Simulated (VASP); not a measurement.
Calculation: PBEsol GGA, VASP's PBE PAW potentials (set 64) (plane waves; VASP).

A VASP calculation is set up with these files.

INCAR:
```
SYSTEM=SrTe
PREC=Accurate; ENCUT=500; LREAL=.FALSE.
LASPH=.TRUE.
EDIFF=1E-6; NELM=100; ALGO=Normal
LMAXMIX=4
ISMEAR=0; SIGMA=0.05
GGA=PS
IBRION=2; NSW=40; ISIF=3
EDIFFG=-0.02; PSTRESS=200
LWAVE=.FALSE.; LCHARG=.FALSE.
```

KPOINTS:
```
Automatic mesh
0
G
 7 7 7
0 0 0
```

File POSCAR:
```
SrTe
1
    0.0000000000     3.2288858171     3.2288858171
    3.2288858171     0.0000000000     3.2288858171
    3.2288858171     3.2288858171     0.0000000000
Sr Te
1 1
Direct
  0.0000000000   0.0000000000   0.0000000000
  0.2500000000   0.2500000000   0.2500000000
```

POTCAR, in this order: Sr_sv Te (PBE.64 set). Program: vasp_std.

### Question
Predict the energy per atom (σ→0), without the pressure–volume term.

### Answer

| Property | Result |
|---|---|
| energy per atom (σ→0) | -3.338 eV/atom |

### OSZICAR
```
...
DAV:   7    -0.667831752684E+01    0.63989E-01   -0.33178E-01   548   0.349E+00    0.123E+00
DAV:   8    -0.667583683177E+01    0.24807E-02   -0.30975E-02   572   0.990E-01    0.373E-01
DAV:   9    -0.667620823950E+01   -0.37141E-03   -0.10226E-03   620   0.247E-01    0.147E-01
DAV:  10    -0.667640748462E+01   -0.19925E-03   -0.11622E-04   568   0.822E-02    0.649E-02
DAV:  11    -0.667647271351E+01   -0.65229E-04   -0.52390E-05   572   0.485E-02    0.204E-02
DAV:  12    -0.667648228543E+01   -0.95719E-05   -0.10008E-05   568   0.199E-02    0.225E-03
DAV:  13    -0.667648249611E+01   -0.21068E-06   -0.36439E-07   468   0.433E-03
   1 F= 0.17279322E+01 E0= 0.17279322E+01  d E =0.172793E+01
```

The structure was generated: SrTe was put into the zinc blende type (F-43m), which need not be its known phase. It was relaxed first under an external pressure of 20 GPa. With PSTRESS set, F and E0 in the last line of OSZICAR include the pressure–volume term, so they are enthalpies; the energy in the table leaves it out.
